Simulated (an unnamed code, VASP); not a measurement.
# Cross-check of Pt (110) between VASP and the unnamed code, part 2 of 2

One calculation is typed for both programs; each brings its own data sets. How far apart do they land? Of the first pair: The structure shown is the start of the unnamed-code relaxation below; VASP solves that cell, so the two are compared at the walk's first step.

VASP 6.6.1 and the unnamed code.

So far: Set-up; the unnamed code: relaxation, PBE; VASP: single point, PBE, start cell, pair 1.

**3. VASP: single point, PBE, start cell, pair 1 (continued)**

Level of this step: PBE; plane waves and PAW (Pt) (VASP).

Numbers of over 12 decimals in the logs are rounded to 6 here.

Parts of OUTCAR (step 3):

```text
ion  position               nearest neighbor table
   1  0.500  0.500  0.455-   2 2.77   2 2.77   2 2.77   2 2.77
   2  0.000  1.000  0.545-   1 2.77   1 2.77   1 2.77   1 2.77

  LATTYP: Found a simple orthorhombic cell.
 ALAT       =     2.7718585823
 B/A-ratio  =     1.4142135623
 C/A-ratio  =     5.5507627227

 Subroutine GETGRP returns: Found  8 space group operations
 (whereof  4 operations were pure point group operations)

The static configuration has the point symmetry C_2v.
 The point group associated with its full space group is D_2h.

 Found     30 irreducible k-points:

   k-points           NKPTS =     30   k-points in BZ     NKDIM =     30   number of bands    NBANDS=     16

   dimension x,y,z NGX =    28 NGY =   18 NGZ =  100
   dimension x,y,z NGXF=    56 NGYF=   36 NGZF=  200

   ENCUT  =  400.0 eV  29.40 Ry    5.42 a.u.   6.39  4.52 25.09*2*pi/ulx,y,z

   NELECT =      20.0000    total number of electrons

 k-points in reciprocal lattice and weights: Automatic mesh
   0.00000000  0.00000000  0.00000000       0.011
   0.12500000  0.00000000  0.00000000       0.023
   0.25000000  0.00000000  0.00000000       0.023
   0.37500000  0.00000000  0.00000000       0.023
   0.50000000  0.00000000  0.00000000       0.011
   0.00000000  0.09090909  0.00000000       0.023
   0.12500000  0.09090909  0.00000000       0.045
   0.25000000  0.09090909  0.00000000       0.045
   0.37500000  0.09090909  0.00000000       0.045
[...]
0.37500000  0.45454545  0.00000000       0.045
   0.50000000  0.45454545  0.00000000       0.023

 dipolmoment           0.000000      0.000000      0.000002 electrons x Angstroem

 average (electrostatic) potential at core
       1 -75.6164       2 -75.6163

 E-fermi :  -2.3882

 k-point     1 :       0.0000    0.0000    0.0000
  band No.  band energies     occupation
    ...
      7      -3.4079      1.99993
      8      -3.3760      1.99990
      9      -3.2148      1.99949
     10      -2.6082      1.80053
     11      -2.3156      0.65215
     12      -2.0797      0.08742
     13       1.6972      0.00000
     14       3.1875      0.00000
     15       3.2389      0.00000
     16       3.4880      0.00000

 k-point     2 :       0.1250    0.0000    0.0000
  band No.  band energies     occupation
    ...
      6      -4.2038      2.00000
      7      -3.6709      1.99999
      8      -3.4551      1.99995
      9      -3.0350      1.99690
     10      -2.5473      1.66141
     11      -2.1437      0.15951
     12      -2.0606      0.07279
     13       1.7855      0.00000
     14       2.2780      0.00000
     15       3.3630      0.00000
    ...

 k-point     3 :       0.2500    0.0000    0.0000
  band No.  band energies     occupation
    ...
      6      -4.2160      2.00000
      7      -4.0453      2.00000
      8      -3.6486      1.99999
      9      -2.9053      1.98870
     10      -2.3999      1.05806
     11      -2.0316      0.05496
     12      -1.6543      0.00130
     13       0.4041      0.00000
     14       1.9481      0.00000
     15       3.6489      0.00000
    ...

  Total       -3.2188743     -5.7255915     -2.6770100      0.0000000      0.0000000      0.0000000
  in kB      -30.8484775    -54.8719099    -25.6554540      0.0000000      0.0000000      0.0000000
  external PRESSURE =     -37.1252805 kB  Pullay stress =       0.0000000 kB

  energy-cutoff  :      400.00
  volume of cell :      167.18
      direct lattice vectors                 reciprocal lattice vectors
     3.920000000  0.000000000  0.000000000     0.255102041  0.000000000  0.000000000
     0.000000000  2.771858582  0.000000000     0.000000000  0.360768766  0.000000000
     0.000000000  0.000000000 15.385929291     0.000000000  0.000000000  0.064994449

 POSITION                                       TOTAL-FORCE (eV/Angst)
 -----------------------------------------------------------------------------------
      1.96000      1.38593      7.00000         0.000000      0.000000      1.912256
      0.00000      2.77186      8.38593         0.000000      0.000000     -1.912256
 -----------------------------------------------------------------------------------
    total drift:                                0.000000      0.000121      0.000240

  FREE ENERGIE OF THE ION-ELECTRON SYSTEM (eV)
  ---------------------------------------------------
  free  energy   TOTEN  =        -9.7298924464 eV

  energy  without entropy=       -9.5654769062  energy(sigma->0) =       -9.64768468

 vacuum level on the upper side and lower side of the slab         2.910         2.910

 total charge
# of ion       s       p       d       tot
------------------------------------------
    1        0.595   0.318   8.021   8.934
    2        0.595   0.318   8.021   8.934
--------------------------------------------------
tot          1.190   0.636  16.042  17.868

[... 3 further parts left out ...]
```

**4. Differences**

Known differences besides the potentials themselves: the data sets hold 36 valence electrons in the unnamed code (on its default PAW (the set named soft_2) files) and 20 in VASP; the cutoff is 420 eV in the unnamed code and 400 eV in VASP. Total energies have different zeros and are not compared.

Forces (eV/Å; atoms numbered as in POSCAR):

```
atom       unnamed x, y, z          VASP x, y, z
 Pt1   0.000, 0.000, 1.904   0.000, 0.000, 1.912
 Pt2  0.000, 0.000, -1.904  0.000, 0.000, -1.912
```

The forces differ by 4.6 meV/Å r.m.s., which is 0.4 % of the r.m.s. force of 1.104 eV/Å (both taken over all components). Where the cell holds vacuum, a pressure given here is an average over it and none of the material.

**5. The unnamed code: relaxation, PBE**

This run makes the geometry at which the two programs are then compared.

The structure compared here is the end of the unnamed-code relaxation.

This is the run of step 2 again, met here at its other cell.

**6. VASP: single point, PBE, relaxed atoms in a fixed cell, pair 2**

The same cell, functional, mesh and smearing now go to VASP, with its own data sets.

File INCAR:

```
SYSTEM = Pt
PREC = Accurate
ENCUT = 400
EDIFF = 1E-06
NELM = 120
ISMEAR = -1
SIGMA = 0.1
LREAL = .FALSE.
ALGO = Normal
GGA = PE
NBANDS = 16
LASPH = .TRUE.
LORBIT = 11
LWAVE = .FALSE.
LCHARG = .FALSE.
ISIF = 2
LDIPOL = .TRUE.
IDIPOL = 3
DIPOL = 0.5 0.5 0.48
LVHAR = .TRUE.
GGA_COMPAT = .FALSE.
NELMDL = -8
```

File POSCAR:

```
Pt
1.0
    3.9200000000      0.0000000000      0.0000000000
    0.0000000000      2.7718585823      0.0000000000
    0.0000000000      0.0000000000     15.3859292911
Pt
2
Direct
    0.5000000000      0.5000000000      0.4549611445
    0.0000000000      0.0000000000      0.5047735364
```

File KPOINTS:

```
Automatic mesh
0
Gamma
8 11 1
0 0 0
```

PAW data sets: Pt (PBE family, release 64).

Started as:

```bash
$ mpirun -np 1 vasp_std
```

Log:

```text
[... set-up lines as in an earlier step ...]
 entering main loop
       N       E                     dE             d eps       ncg     rms          rms(c)
DAV:   1     0.115000858049E+03    0.11500E+03   -0.64711E+03   960   0.777E+02
DAV:   2    -0.596622755774E+01   -0.12097E+03   -0.11162E+03  1400   0.165E+02
DAV:   3    -0.111497250285E+02   -0.51835E+01   -0.50643E+01  1032   0.419E+01
DAV:   4    -0.112058258291E+02   -0.56101E-01   -0.56016E-01  1240   0.458E+00
[...]
DAV:  20    -0.104885566557E+02   -0.82221E-05   -0.23111E-07   800   0.152E-03    0.255E-04
DAV:  21    -0.104885606281E+02   -0.39724E-05   -0.21201E-07   752   0.137E-03    0.141E-04
DAV:  22    -0.104885614176E+02   -0.78951E-06   -0.35321E-08   880   0.531E-04
   1 F= -.10488561E+02 E0= -.10446288E+02  d E =-.845463E-01
```

Hardware: 1 MPI rank of Intel Xeon 6975P-C (Granite Rapids), shared host.

Parts of OUTCAR (step 6):

```text
  Total        4.6915985      0.1511230     -0.0342864      0.0000000      0.0000000      0.0000000
  in kB       44.9625107      1.4483055     -0.3285876      0.0000000      0.0000000      0.0000000
  external PRESSURE =      15.3607429 kB  Pullay stress =       0.0000000 kB

 POSITION                                       TOTAL-FORCE (eV/Angst)
 -----------------------------------------------------------------------------------
      1.96000      1.38593      7.00000         0.000000      0.000000      0.013925
      0.00000      0.00000      7.76641         0.000000      0.000000     -0.013925
 -----------------------------------------------------------------------------------
    total drift:                                0.000000      0.000000      0.000006

  FREE ENERGIE OF THE ION-ELECTRON SYSTEM (eV)
  ---------------------------------------------------
  free  energy   TOTEN  =       -10.4885614176 eV

  energy  without entropy=      -10.4040151393  energy(sigma->0) =      -10.44628828

[... 2 parts as in an earlier step ...]

[... 1 further part left out ...]
[key lines of the parts left out:]
E-fermi :  -2.3920
```

**7. Differences**

What differs besides the data sets and the points named for the pairs above, as far as they apply: the data sets hold 36 valence electrons in the unnamed code (on its default PAW (the set named soft_2) files) and 20 in VASP. Total energies have different zeros and are not compared.

The two programs side by side:

```
                                   quantity  unnamed  VASP  difference
 work function, lower of the two faces (eV)    5.35  5.37       -0.02
work function, higher of the two faces (eV)    5.35  5.37       -0.02
```

The largest component of a force difference here is 15 meV/Å. Where the cell holds vacuum, a pressure given here is an average over it and none of the material.

**8. Outcome**

| Property | Result |
| --- | --- |
| r.m.s. force difference (single point, PBE, start cell, pair 1) | 0.42 % of the r.m.s. force |
| difference in work function, lower of the two faces (single point, PBE, relaxed atoms in a fixed cell, pair 2) | -0.018 eV |
| r.m.s. force difference (single point, PBE, relaxed atoms in a fixed cell, pair 2) | 8.7 meV/Å |

What this shows: The r.m.s. force difference is 8.7 meV/Å (single point, PBE, relaxed atoms in a fixed cell, pair 2), within the 12 meV/Å picked in this series as the mark of a large difference. The data sets hold unlike numbers of valence electrons (36 in the unnamed code and 20 in VASP), so part of the differences may come from the potentials. Such differences can come from data sets, numerical settings and the points named under the comparisons, not from the functional's error against experiment.

[Lines on the potential files, build, host, timing and source positions are cut from VASP's logs without a mark.]

[Logs are printed without paths, hosts, clocks, repeated set-up lines and the standing remarks that a program may print on its own settings, such as how far it seeks lower states.]

[Hosts, paths, dates, database ids (printed as entryN), source tags and the programs' standing remarks are cut or masked in the printed files.]

[VASP runs that did not converge can be left out without a line of their own.]
